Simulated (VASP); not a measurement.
These are r2SCAN+rVV10, VASP's PBE PAW potentials (set 64) (plane waves; VASP) values and carry that method's errors.

Input for VASP

File KPOINTS:
```
Regular mesh
0
G
  12 12 1
0 0 0
```

### INCAR
```
# general
SYSTEM    =  MoS2 monolayer
PREC      =  Accurate
ENCUT     =  400
LREAL     =  F   # projection in real space or not
LASPH     =  T

# electronic loop
EDIFF     =  1E-6
NELM      =  100   # most electronic steps
ALGO      =  Normal
LMAXMIX   =  4   # l cut-off of mixed one-centre charges
LMIXTAU   =  T

# smearing
ISMEAR    =  0   # Gaussian
SIGMA     =  0.05   # width (eV)

# functional
METAGGA   =  R2SCAN
LUSE_VDW  =  T
BPARAM    =  11.95
CPARAM    =  0.0093

# ions
IBRION    =  2
NSW       =  30   # most ionic steps
ISIF      =  2
EDIFFG    =  -0.02   # ionic stop

# output
LWAVE     =  F
LCHARG    =  F
```

File POSCAR:
```
MoS2 monolayer
1.0
  3.1103773033   0.0000000000   0.0000000000
 -1.5551886517   2.6936655020   0.0000000000
  0.0000000000   0.0000000000  19.0063752209
Mo S
1 2
Cartesian
  1.5551902068   0.8978876028   9.5031876105
 -0.0000015552   1.7957778992  11.0591313712
 -0.0000015552   1.7957778992   7.9472438497
```

POTCAR, in this order: Mo_sv S (PBE.64 set). Program: vasp_std.

The run wrote:

### OSZICAR
```
       N       E                     dE             d eps       ncg     rms          rms(c)
DAV:   1     0.106477295102E+03    0.10648E+03   -0.13132E+04   918   0.102E+03
DAV:   2    -0.457168069117E+02   -0.15219E+03   -0.14995E+03   902   0.246E+02
DAV:   3    -0.537795581270E+02   -0.80628E+01   -0.80389E+01   830   0.545E+01
DAV:   4    -0.538848797095E+02   -0.10532E+00   -0.10488E+00   892   0.656E+00
DAV:   5    -0.538875176686E+02   -0.26380E-02   -0.26352E-02   852   0.946E-01    0.298E+01
DAV:   6    -0.492066982763E+02    0.46808E+01   -0.99496E+00   715   0.276E+01    0.954E+00
DAV:   7    -0.472271742519E+02    0.19795E+01   -0.34207E+00   755   0.118E+01    0.510E+00
DAV:   8    -0.470688368227E+02    0.15834E+00   -0.12661E+00   710   0.785E+00    0.275E+00
DAV:   9    -0.464113911033E+02    0.65745E+00   -0.87397E-02   747   0.256E+00    0.957E-01
DAV:  10    -0.456523388081E+02    0.75905E+00   -0.88403E-02   767   0.290E+00    0.286E-01
DAV:  11    -0.454881207130E+02    0.16422E+00   -0.46541E-03   696   0.662E-01    0.244E-01
DAV:  12    -0.453291947029E+02    0.15893E+00   -0.31800E-03   670   0.553E-01    0.243E-01
DAV:  13    -0.446084668696E+02    0.72073E+00   -0.65543E-02   646   0.227E+00    0.217E-01
DAV:  14    -0.446164683455E+02   -0.80015E-02   -0.15151E-03   838   0.276E-01    0.251E-01
DAV:  15    -0.446214546963E+02   -0.49864E-02   -0.11703E-04   761   0.974E-02    0.228E-01
DAV:  16    -0.444691580788E+02    0.15230E+00   -0.53850E-03   646   0.686E-01    0.172E-01
DAV:  17    -0.443181254105E+02    0.15103E+00   -0.10328E-01   646   0.282E+00    0.150E-01
DAV:  18    -0.443175464454E+02    0.57897E-03   -0.46030E-03   835   0.564E-01    0.178E-01
DAV:  19    -0.443188534385E+02   -0.13070E-02   -0.48433E-05   831   0.534E-02    0.181E-01
DAV:  20    -0.443139803113E+02    0.48731E-02   -0.98311E-04   799   0.266E-01    0.175E-01
DAV:  21    -0.443178087469E+02   -0.38284E-02   -0.83775E-03   654   0.806E-01    0.215E-01
DAV:  22    -0.443059729370E+02    0.11836E-01   -0.27489E-02   784   0.135E+00    0.287E-01
DAV:  23    -0.443005897538E+02    0.53832E-02   -0.86666E-03   774   0.712E-01    0.295E-01
DAV:  24    -0.443024610982E+02   -0.18713E-02   -0.52948E-03   697   0.604E-01    0.289E-01
DAV:  25    -0.443010790977E+02    0.13820E-02   -0.24270E-03   646   0.489E-01    0.299E-01
DAV:  26    -0.442995657620E+02    0.15133E-02   -0.48375E-04   646   0.225E-01    0.295E-01
DAV:  27    -0.442998713432E+02   -0.30558E-03   -0.79000E-04   646   0.262E-01    0.301E-01
DAV:  28    -0.442990742170E+02    0.79713E-03   -0.92916E-04   646   0.326E-01    0.291E-01
DAV:  29    -0.442999856174E+02   -0.91140E-03   -0.26924E-03   646   0.519E-01    0.274E-01
DAV:  30    -0.442972799911E+02    0.27056E-02   -0.20595E-03   646   0.453E-01    0.274E-01
DAV:  31    -0.442988773737E+02   -0.15974E-02   -0.87383E-04   646   0.283E-01    0.270E-01
DAV:  32    -0.443027137324E+02   -0.38364E-02   -0.29915E-03   694   0.542E-01    0.271E-01
DAV:  33    -0.443015366959E+02    0.11770E-02   -0.51013E-05   746   0.640E-02    0.282E-01
DAV:  34    -0.442974992593E+02    0.40374E-02   -0.26572E-03   646   0.516E-01    0.264E-01
DAV:  35    -0.442973165142E+02    0.18275E-03   -0.19218E-03   646   0.458E-01    0.232E-01
DAV:  36    -0.442937446627E+02    0.35719E-02   -0.96056E-04   646   0.327E-01    0.211E-01
DAV:  37    -0.442983628985E+02   -0.46182E-02   -0.47024E-03   646   0.620E-01    0.181E-01
DAV:  38    -0.442946633703E+02    0.36995E-02   -0.43298E-03   646   0.602E-01    0.144E-01
DAV:  39    -0.442985267869E+02   -0.38634E-02   -0.69159E-04   809   0.204E-01    0.109E-01
DAV:  40    -0.442971896924E+02    0.13371E-02   -0.97388E-04   646   0.301E-01    0.724E-02
DAV:  41    -0.442993434914E+02   -0.21538E-02   -0.36945E-03   646   0.512E-01    0.519E-02
DAV:  42    -0.442986046132E+02    0.73888E-03   -0.17237E-03   757   0.317E-01    0.457E-02
DAV:  43    -0.442986442539E+02   -0.39641E-04   -0.12402E-05   856   0.242E-02    0.511E-02
DAV:  44    -0.442984899206E+02    0.15433E-03   -0.40617E-06   777   0.159E-02    0.523E-02
DAV:  45    -0.442984793841E+02    0.10537E-04   -0.75107E-08   457   0.214E-03    0.528E-02
DAV:  46    -0.442992717239E+02   -0.79234E-03   -0.94061E-05   646   0.756E-02    0.529E-02
DAV:  47    -0.442996100960E+02   -0.33837E-03   -0.35350E-05   781   0.520E-02    0.561E-02
DAV:  48    -0.442993517045E+02    0.25839E-03   -0.31241E-05   646   0.453E-02    0.531E-02
DAV:  49    -0.442996313743E+02   -0.27967E-03   -0.49877E-05   646   0.634E-02    0.413E-02
DAV:  50    -0.443001155588E+02   -0.48418E-03   -0.14233E-04   646   0.919E-02    0.224E-02
DAV:  51    -0.442996922567E+02    0.42330E-03   -0.11001E-04   646   0.784E-02    0.248E-02
DAV:  52    -0.443002468154E+02   -0.55456E-03   -0.34284E-04   646   0.133E-01    0.994E-03
DAV:  53    -0.442999572177E+02    0.28960E-03   -0.44117E-04   696   0.177E-01    0.682E-03
DAV:  54    -0.442999424575E+02    0.14760E-04   -0.22796E-05   728   0.488E-02    0.677E-03
DAV:  55    -0.442999738152E+02   -0.31358E-04   -0.34114E-05   646   0.633E-02    0.679E-03
DAV:  56    -0.443000977297E+02   -0.12391E-03   -0.11593E-05   646   0.373E-02    0.812E-03
DAV:  57    -0.443002646415E+02   -0.16691E-03   -0.28473E-04   646   0.135E-01    0.802E-03
DAV:  58    -0.443002643510E+02    0.29047E-06   -0.79418E-06   817   0.242E-02
   1 F= -.44300264E+02 E0= -.44300264E+02  d E =-.443003E+02
       N       E                     dE             d eps       ncg     rms          rms(c)
DAV:   1    -0.443062109988E+02   -0.59464E-02   -0.10468E+00   646   0.522E+00    0.942E-01
DAV:   2    -0.443145058755E+02   -0.82949E-02   -0.47345E-02   786   0.138E+00    0.509E-01
DAV:   3    -0.443076216060E+02    0.68843E-02   -0.69191E-03   646   0.700E-01    0.234E-01
DAV:   4    -0.443087580352E+02   -0.11364E-02   -0.21069E-03   681   0.377E-01    0.638E-02
DAV:   5    -0.443081464784E+02    0.61156E-03   -0.97006E-04   646   0.291E-01    0.249E-02
DAV:   6    -0.443087624055E+02   -0.61593E-03   -0.16469E-04   646   0.125E-01    0.189E-02
DAV:   7    -0.443091794068E+02   -0.41700E-03   -0.16122E-04   646   0.110E-01    0.628E-03
DAV:   8    -0.443092612801E+02   -0.81873E-04   -0.26517E-05   646   0.530E-02    0.317E-03
DAV:   9    -0.443093100118E+02   -0.48732E-04   -0.30837E-06   748   0.147E-02    0.227E-03
DAV:  10    -0.443094266290E+02   -0.11662E-03   -0.13145E-05   764   0.263E-02    0.199E-03
DAV:  11    -0.443094724040E+02   -0.45775E-04   -0.33710E-06   742   0.139E-02    0.136E-03
DAV:  12    -0.443095517905E+02   -0.79386E-04   -0.25759E-05   700   0.371E-02    0.550E-04
DAV:  13    -0.443095608425E+02   -0.90520E-05   -0.18898E-06   692   0.125E-02    0.118E-03
DAV:  14    -0.443095678707E+02   -0.70282E-05   -0.20702E-06   635   0.118E-02    0.457E-04
DAV:  15    -0.443095695008E+02   -0.16301E-05   -0.11513E-06   487   0.111E-02    0.380E-04
DAV:  16    -0.443095699529E+02   -0.45217E-06   -0.58865E-07   487   0.816E-03
   2 F= -.44309570E+02 E0= -.44309570E+02  d E =-.930560E-02
```

File OUTCAR:
```
------------------------ aborting loop because EDIFF is reached ----------------------------------------
  FORCE on cell =-STRESS in cart. coord.  units (eV):
  Direction    XX          YY          ZZ          XY          YZ          ZX
  --------------------------------------------------------------------------------------
  Total        1.9506560      1.9506557     -0.1083268     -0.0000000      0.0000000      0.0000000
  in kB       19.6261558     19.6261520     -1.0899095     -0.0000000      0.0000000      0.0000000
  external PRESSURE =      12.7207994 kB  Pullay stress =       0.0000000 kB
  volume of cell :      159.24
      direct lattice vectors                 reciprocal lattice vectors
     3.110377303  0.000000000  0.000000000     0.321504404  0.185620672  0.000000000
    -1.555188652  2.693665502  0.000000000     0.000000000  0.371241344  0.000000000
     0.000000000  0.000000000 19.006375221     0.000000000  0.000000000  0.052613925
 POSITION                                       TOTAL-FORCE (eV/Angst)
 -----------------------------------------------------------------------------------
      1.55519      0.89789      9.50319         0.000000      0.000000      0.000000
     -0.00000      1.79578     11.08031        -0.000000     -0.000000      0.002153
     -0.00000      1.79578      7.92606        -0.000000      0.000000     -0.002153
 -----------------------------------------------------------------------------------
    total drift:                               -0.001303      0.000755      0.000000
  FREE ENERGIE OF THE ION-ELECTRON SYSTEM (eV)
  ---------------------------------------------------
  free  energy   TOTEN  =       -44.3095699529 eV

  energy  without entropy=      -44.3095699529  energy(sigma->0) =      -44.30956995

 reached required accuracy - stopping structural energy minimisation
```
(Selected blocks of OUTCAR.)

File CONTCAR:
```
MoS2 monolayer
   1.00000000000000
     3.1103773033000000    0.0000000000000000    0.0000000000000000
    -1.5551886517000000    2.6936655020000000    0.0000000000000000
     0.0000000000000000    0.0000000000000000   19.0063752209000008
  Mo              S
     1     2
Direct
     0.6666669999999968    0.3333330000000032    0.5000000000000000
     0.3333330000000032    0.6666669999999968    0.5829788558696126
     0.3333330000000032    0.6666669999999968    0.4170211441303874
```

The cell holds a wide vacuum, so values per volume refer to the whole cell.

The cell is a sheet with vacuum, built from a generated structure. It is compressed in the plane by 2% (biaxial strain) and held fixed while the ions relax, so its lattice constant isn't the equilibrium one and an in-plane stress remains.
